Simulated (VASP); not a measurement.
# ScZn (F-43m) in VASP: further runs

Runs on ScZn. Level: PBEsol. Tasks: single point, relaxation of cell and atoms.

Everything below comes from runs of VASP 6.6.1. Logs are shortened: lines on timing, memory, paths and dates and some standing lists are left out, and cuts for length are marked.

## 1. The cell of the first run

Symmetry: F-43m, No. 216, cubic system. The conventional cell has a = 6.013 Å, b = 6.013 Å, c = 6.013 Å, α = 90.00°, β = 90.00°, γ = 90.00°. Zn (site symmetry -43m) has 4 Sc at 2.60 Å within 3.4 Å. Within 3.4 Å of Sc (site symmetry -43m) lie 4 Zn at 2.60 Å.

## 2. Single point, PBEsol

INCAR

```
ALGO = Normal ; EDIFF = 1E-6
ENCUT = 500 ; GGA = PS
GGA_COMPAT = False ; ISIF = 2
ISMEAR = 1 ; LASPH = True
LCHARG = False ; LREAL = False
LWAVE = False ; NBANDS = 18
NELM = 120 ; PREC = Accurate
SIGMA = 0.05
```

KPOINTS

```
k-points
0
Gamma
  6 6 6
```

POSCAR

```
ScZn
1.0
    0.0000000000      3.0064282289      3.0064282289
    3.0064282289      0.0000000000      3.0064282289
    3.0064282289      3.0064282289      0.0000000000
Zn Sc
1 1
Direct
    0.0000000000      0.0000000000      0.0000000000
    0.2500000000      0.2500000000      0.2500000000
```

Potentials or basis: VASP PAW PBE potentials, release 64 (Zn, Sc_sv).

Run with:

```sh
$ cat potpaw_PBE.64/Zn/POTCAR potpaw_PBE.64/Sc_sv/POTCAR > POTCAR
$ mpirun -np 1 vasp_std > vasp.out
```

OUTCAR:

```text
EDIFF = 1E-6
   ENCUT = 500
   GGA = PS
   ISIF = 2
   ISMEAR = 1
   LASPH = True
   LREAL = False
   NELM = 120
   PREC = Accurate

 ion  position               nearest neighbor table
   1  0.000  0.000  0.000-   2 2.60   2 2.60   2 2.60   2 2.60
   2  0.250  0.250  0.250-   1 2.60   1 2.60   1 2.60   1 2.60

  LATTYP: Found a face centered cubic cell.
 ALAT       =     6.0128564578

  Lattice vectors:

 A1 = (   0.0000000000,   3.0064282289,   3.0064282289)
 A2 = (   3.0064282289,   0.0000000000,   3.0064282289)
 A3 = (   3.0064282289,   3.0064282289,   0.0000000000)

Analysis of symmetry for initial positions (statically):
=====================================================================
 Subroutine PRICEL returns:
 Original cell was already a primitive cell.

 Routine SETGRP: Setting up the symmetry group for a
 face centered cubic supercell.

 Subroutine GETGRP returns: Found 24 space group operations
 (whereof 24 operations were pure point group operations)
 out of a pool of 48 trial point group operations.

The static configuration has the point symmetry T_d .

Analysis of symmetry for dynamics (positions and initial velocities):
=====================================================================
 Subroutine PRICEL returns:
 Original cell was already a primitive cell.

 Routine SETGRP: Setting up the symmetry group for a
 face centered cubic supercell.

 Subroutine GETGRP returns: Found 24 space group operations
 (whereof 24 operations were pure point group operations)
 out of a pool of 48 trial point group operations.

The dynamic configuration has the point symmetry T_d .

 Subroutine INISYM returns: Found 24 space group operations
 (whereof 24 operations are pure point group operations),
 and found     1 'primitive' translations

----------------------------------------------------------------------------------------

                                     Primitive cell

  volume of cell :      54.3479

  direct lattice vectors                    reciprocal lattice vectors
     0.000000000  3.006428229  3.006428229    -0.166310306  0.166310306  0.166310306
     3.006428229  0.000000000  3.006428229     0.166310306 -0.166310306  0.166310306
     3.006428229  3.006428229  0.000000000     0.166310306  0.166310306 -0.166310306

  length of vectors
     4.251731576  4.251731576  4.251731576     0.288057901  0.288057901  0.288057901

  position of ions in fractional coordinates (direct lattice)
     0.000000000  0.000000000  0.000000000
     0.250000000  0.250000000  0.250000000

  ion indices of the primitive-cell ions
   primitive index   ion index
                 1           1
                 2           2

----------------------------------------------------------------------------------------

 KPOINTS: k-points

Automatic generation of k-mesh.
 Grid dimensions read from file:
 generate k-points for:    6    6    6

 Generating k-lattice:

  Cartesian coordinates                     Fractional coordinates (reciprocal lattice)
    -0.027718384  0.027718384  0.027718384     0.166666667  0.000000000  0.000000000
     0.027718384 -0.027718384  0.027718384     0.000000000  0.166666667  0.000000000
     0.027718384  0.027718384 -0.027718384     0.000000000  0.000000000  0.166666667

  Length of vectors
     0.048009650  0.048009650  0.048009650

  Shift w.r.t. Gamma in fractional coordinates (k-lattice)
     0.000000000  0.000000000  0.000000000

 Subroutine IBZKPT returns following result:
 ===========================================

 Found     16 irreducible k-points:

 Following reciprocal coordinates:
            Coordinates               Weight
  0.000000  0.000000  0.000000      1.000000
  0.166667  0.000000  0.000000      8.000000
  0.333333  0.000000  0.000000      8.000000
  0.500000  0.000000  0.000000      4.000000
  0.166667  0.166667  0.000000      6.000000
  0.333333  0.166667  0.000000     24.000000
[... 8 lines left out ...]
 -0.333333  0.333333  0.166667     24.000000
 -0.333333  0.500000  0.166667     12.000000
   k-points           NKPTS =     16   k-points in BZ     NKDIM =     16   number of bands    NBANDS=     18
   number of dos      NEDOS =    301   number of ions     NIONS =      2
   total plane-waves  NPLWV =  32768
   dimension x,y,z NGX =    32 NGY =   32 NGZ =   32
   dimension x,y,z NGXF=    64 NGYF=   64 NGZF=   64
   ions per type =               1   1
   NGX,Y,Z   is equivalent  to a cutoff of  12.51, 12.51, 12.51 a.u.
   NGXF,Y,Z  is equivalent  to a cutoff of  25.02, 25.02, 25.02 a.u.
 SYSTEM =  unknown system
   PREC   = accura    normal or accurate (medium, high low for compatibility)
   ISTART =      0    job   : 0-new  1-cont  2-samecut
   ICHARG =      2    charge: 1-file 2-atom 10-const
   ISPIN  =      1    spin polarized calculation?
   LNONCOLLINEAR =      F non collinear calculations
   LSORBIT =      F    spin-orbit coupling
   LASPH  =      T    aspherical Exc in radial PAW
   ENCUT  =  500.0 eV  36.75 Ry    6.06 a.u.   7.75  7.75  7.75*2*pi/ulx,y,z
   NELM   =    120;   NELMIN=  2; NELMDL= -5     # of ELM steps
   EDIFF  = 0.1E-05   stopping-criterion for ELM
   LREAL  =      F    real-space projection
   EDIFFG = 0.1E-04   stopping-criterion for IOM
   NSW    =      0    number of steps for IOM
   IBRION =     -1    ionic relax: 0-MD 1-quasi-New 2-CG
   NFREE  =      0    steps in history (QN), initial steepest desc. (CG)
   ISIF   =      2    stress and relaxation
   ISYM   =      2    0-nonsym 1-usesym 2-fastsym
   POTIM  = 0.5000    time-step for ionic-motion
   TEBEG  =    0.0;   TEEND  =   0.0 temperature during run
   PSTRESS=    0.0 pullay stress
   NELECT =      23.0000    total number of electrons
   NUPDOWN=      -1.0000    fix difference up-down
   EMIN   =  10.00;   EMAX   =-10.00  energy-range for DOS
   EFERMI =   0.00;   METHOD = LEGACY
   ISMEAR =     1;   SIGMA  =   0.05  broadening in eV -4-tet -1-fermi 0-gaus
   EFERMI_NEDOS =   21; number of points for ismear=-14 and -15
   IALGO  =     38    algorithm
   IMIX   =      4    mixing-type and parameters
     AMIX     =   0.40;   BMIX     =  1.00
     AMIX_MAG =   1.60;   BMIX_MAG =  1.00
  volume/ion in A,a.u.               =      27.17       183.38
  Fermi-wavevector in a.u.,A,eV,Ry     =   1.229108  2.322677 20.554399  1.510706
  Thomas-Fermi vector in A             =   2.364008
   LORBIT       =      0    0 simple, 1 ext, 2 COOP (PROOUT), +10 PAW based schemes
   GGA     = PS    functional components
   LHFCALC =     F    Hartree Fock is set to
   AEXX    =    0.0000 exact exchange contribution
   IVDW    =     0    specifies the selected vdW correction
   LEPSILON=     F    determine dielectric tensor
   LRPA    =     F    only Hartree local field effects (RPA)
 non-spin polarized calculation
 Methfessel and Paxton  Order N= 1 SIGMA  =   0.05
  energy-cutoff  :      500.00
  volume of cell :       54.35
 maximum number of plane-waves:      1411
   NGX = 15   NGY = 15   NGZ = 15

 number of electron      23.0000000 magnetization

 Free energy of the ion-electron system (eV)
  ---------------------------------------------------
  ext. energy  EPLUGINS =         0.00000000
  ---------------------------------------------------
  free energy    TOTEN  =        -6.54198140 eV

  energy without entropy =       -6.54220013  energy(sigma->0) =       -6.54205431

 E-fermi :   1.4976     XC(G=0):  -9.1150

 val. band max:        1.4934138233   @ k =   0.0000   0.0000   0.0000
 cond. band min:       1.5395267494   @ k =  -0.1667   0.1667   0.0000
 fundamental gap:      0.0461129261
 Fermi energy:         1.4976256510

 k-point     1 :       0.0000    0.0000    0.0000
  band No.  band energies     occupation
      1     -48.4760      2.00000
      2     -27.1960      2.00000
      3     -27.1960      2.00000
      4     -27.1960      2.00000
      5      -6.0982      2.00000
      6      -6.0982      2.00000
[... 10 lines left out ...]
     17       9.4558      0.00000
     18       9.4558      0.00000

 k-point     2 :       0.1667    0.0000    0.0000
  band No.  band energies     occupation
      1     -48.4755      2.00000
      2     -27.2023      2.00000
      3     -27.1968      2.00000
      4     -27.1968      2.00000
      5      -6.1055      2.00000
      6      -6.1039      2.00000
[... 10 lines left out ...]
     17       8.5262      0.00000
     18       8.5659      0.00000

 k-point     3 :       0.3333    0.0000    0.0000
  band No.  band energies     occupation
      1     -48.4746      2.00000
      2     -27.2150      2.00000
      3     -27.1986      2.00000
      4     -27.1986      2.00000
      5      -6.1238      2.00000
      6      -6.1024      2.00000
[... 10 lines left out ...]
     17       7.4309      0.00000
     18       7.4309      0.00000

 k-point     4 :       0.5000    0.0000    0.0000
  band No.  band energies     occupation
      1     -48.4742      2.00000
      2     -27.2213      2.00000
      3     -27.1995      2.00000
      4     -27.1995      2.00000
      5      -6.1339      2.00000
      6      -6.0971      2.00000
[... 207 lines left out ...]
      4     -27.2015      2.00000
      5      -6.1381      2.00000
      6      -6.1076      2.00000
[... 10 lines left out ...]
     17       4.8168      0.00000
     18       6.0536      0.00000

 k-point    15 :      -0.3333    0.3333    0.1667
  band No.  band energies     occupation
      1     -48.4738      2.00000
      2     -27.2161      2.00000
      3     -27.2092      2.00000
      4     -27.2028      2.00000
      5      -6.1362      2.00000
      6      -6.1111      2.00000
[... 10 lines left out ...]
     17       4.5877      0.00000
     18       5.4436      0.00000

 k-point    16 :      -0.3333    0.5000    0.1667
  band No.  band energies     occupation
      1     -48.4737      2.00000
      2     -27.2173      2.00000
      3     -27.2086      2.00000
      4     -27.2048      2.00000
      5      -6.1457      2.00000
      6      -6.1144      2.00000
[... 10 lines left out ...]
     17       4.0951      0.00000
     18       4.9036      0.00000

------------------------ aborting loop because EDIFF is reached ----------------------------------------

  FORCE on cell =-STRESS in cart. coord.  units (eV):
  Direction    XX          YY          ZZ          XY          YZ          ZX
  --------------------------------------------------------------------------------------
  -------------------------------------------------------------------------------------
  Total        0.0362871      0.0362871      0.0362871     -0.0000000      0.0000000      0.0000000
  in kB        1.0697441      1.0697441      1.0697441     -0.0000000      0.0000000      0.0000000
  external PRESSURE =       1.0697441 kB  Pullay stress =       0.0000000 kB

 VOLUME and BASIS-vectors are now :
 -----------------------------------------------------------------------------
  energy-cutoff  :      500.00
  volume of cell :       54.35
      direct lattice vectors                 reciprocal lattice vectors
     0.000000000  3.006428229  3.006428229    -0.166310306  0.166310306  0.166310306
     3.006428229  0.000000000  3.006428229     0.166310306 -0.166310306  0.166310306
     3.006428229  3.006428229  0.000000000     0.166310306  0.166310306 -0.166310306

 POSITION                                       TOTAL-FORCE (eV/Angst)
 -----------------------------------------------------------------------------------
      0.00000      0.00000      0.00000         0.000000      0.000000      0.000000
      1.50321      1.50321      1.50321        -0.000000     -0.000000     -0.000000
 -----------------------------------------------------------------------------------
    total drift:                               -0.000000     -0.000000     -0.000000

  FREE ENERGIE OF THE ION-ELECTRON SYSTEM (eV)
  ---------------------------------------------------
  free  energy   TOTEN  =        -6.5419814017 eV

  energy  without entropy=       -6.5422001268  energy(sigma->0) =       -6.54205431
```

Wall time 9.5 s (1 thread of Intel Xeon Platinum 8488C (Sapphire Rapids), shared host); peak memory 0.17 GiB.

Results:

- Free energy: -6.5420 eV
- Pressure: 0.1 GPa
- Band gap on the k mesh: zero (an odd number of electrons rules out a gap without spin polarisation)

Caveat: the PAW data sets were made with another functional, which shifts forces and pressure a little.

## 3. Relaxation of cell and atoms, PBEsol

This run uses another cell than the first one, of 32.01 Å³/atom.

INCAR

```
ALGO     = Normal         # electronic algorithm
EDIFF    = 1E-7           # SCF threshold, eV
EDIFFG   = -0.03          # ionic threshold
ENCUT    = 500            # plane-wave cutoff, eV
GGA      = PS             # functional
GGA_COMPAT= F            
IBRION   = 2              # ionic algorithm
ISIF     = 3              # what is computed and relaxed
ISMEAR   = 1              # smearing method
LASPH    = T              # aspherical terms in the spheres
LCHARG   = F              # write CHGCAR
LREAL    = F              # projectors in reciprocal space
LWAVE    = F              # write WAVECAR
NELM     = 120            # most SCF steps
NELMIN   = 4            
NSW      = 80             # ionic steps
PREC     = Accurate       # precision mode
SIGMA    = 0.05           # smearing width, eV
```

KPOINTS is that of step 2.

POSCAR

```
ScZn
1.0
    0.0000000000      3.1750000000      3.1750000000
    3.1750000000      0.0000000000      3.1750000000
    3.1750000000      3.1750000000      0.0000000000
Zn Sc
1 1
Direct
    0.0000000000      0.0000000000      0.0000000000
    0.2500000000      0.2500000000      0.2500000000
```

Potentials or basis: VASP PAW PBE potentials, release 64 (Zn, Sc_sv).

Run with:

```sh
$ cat potpaw_PBE.64/Zn/POTCAR potpaw_PBE.64/Sc_sv/POTCAR > POTCAR
$ mpirun -np 1 vasp_std > vasp.out
```

Wall time 39 s (1 thread of Intel Xeon Platinum 8488C (Sapphire Rapids), shared host); peak memory 0.22 GiB.

It converged, with:

```yaml
Free_energy: -6.5439 eV
Relaxed_volume: 27.32 Å³/atom
Relaxed_cell: a = 4.259 Å, b = 4.259 Å, c = 4.259 Å, α = 60.00°, β = 60.00°, γ = 60.00°
Space_group_after_relaxing_to_0.1_Å: F-43m (No. 216)
Energy_gained_by_relaxing: 73.2 meV/atom
Ionic_steps: 3
Pressure_after_relaxing: -0.1 GPa
Band_gap_on_the_k_mesh: zero (an odd number of electrons rules out a gap without spin polarisation)
```

The path:
| step | energy change (eV) | largest force (eV/Å) | pressure (GPa) | volume (Å³) |
| --- | --- | --- | --- | --- |
| 1 | 0.0000 | 0.0000 | -4.30 | 64.01 |
| 2 | -0.1395 | 0.0000 | -1.17 | 56.38 |
| 3 | -0.1464 | 0.0000 | -0.10 | 54.64 |

Final structure:
```cif
data_structure
_symmetry_space_group_name_H-M 'P 1'
_symmetry_Int_Tables_number 1
_cell_length_a 4.2594
_cell_length_b 4.2594
_cell_length_c 4.2594
_cell_angle_alpha 60.000
_cell_angle_beta 60.000
_cell_angle_gamma 60.000
_cell_volume 54.64
loop_
_atom_site_label
_atom_site_type_symbol
_atom_site_fract_x
_atom_site_fract_y
_atom_site_fract_z
_atom_site_occupancy
Zn1 Zn 0.00000 0.00000 0.00000 1
Sc1 Sc 0.25000 0.25000 0.25000 1
```

Levels at points of the mesh, in eV from the Fermi level:
```tsv
k point	band 9	band 10	band 11	band 12	band 13	band 14
(0.00, 0.00, 0.00)	-7.56	-6.27	0.00	0.00	0.00	1.54
(0.50, 0.00, 0.00)	-7.55	-4.37	-1.85	0.22	0.22	1.77
(0.50, 0.50, 0.00)	-7.51	-3.64	-1.85	0.39	1.26	1.26
```

Caveat: the PAW data sets were made with another functional, which shifts forces and pressure a little.

The gap in the log of VASP goes by the Fermi energy; the results here count the filled bands.